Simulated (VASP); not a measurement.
OSZICAR of a VASP run on Zr:

File OSZICAR:
```
       N       E                     dE             d eps       ncg     rms          rms(c)
DAV:   1    -0.322492806710E+02   -0.32249E+02   -0.22561E-05   800   0.208E-02    0.967E-03
DAV:   2    -0.322493423300E+02   -0.61659E-04   -0.37160E-04  1004   0.881E-02    0.372E-02
DAV:   3    -0.322492751432E+02    0.67187E-04   -0.22191E-04   988   0.705E-02    0.194E-03
DAV:   4    -0.322492761321E+02   -0.98892E-06   -0.10965E-05   848   0.918E-03    0.734E-04
DAV:   5    -0.322492762573E+02   -0.12523E-06   -0.13153E-06   548   0.240E-03
   1 F= -.32249276E+02 E0= -.32248284E+02  d E =-.297780E-02
```

Task: Which electronic solver shows in the log?

Result: It is blocked Davidson (ALGO = Normal, or the opening steps of other solvers). The INCAR had ALGO = Normal.

Task: Can the final energy be trusted as converged?

Result: The calculation finished and met its thresholds. It stopped with EDIFF = 1E-6, NELM = 100 (PBE GGA, plane waves, VASP's PBE PAW potentials (set 64)).

The cell is a thin slab with vacuum, built from Zr (hcp): (001) face.
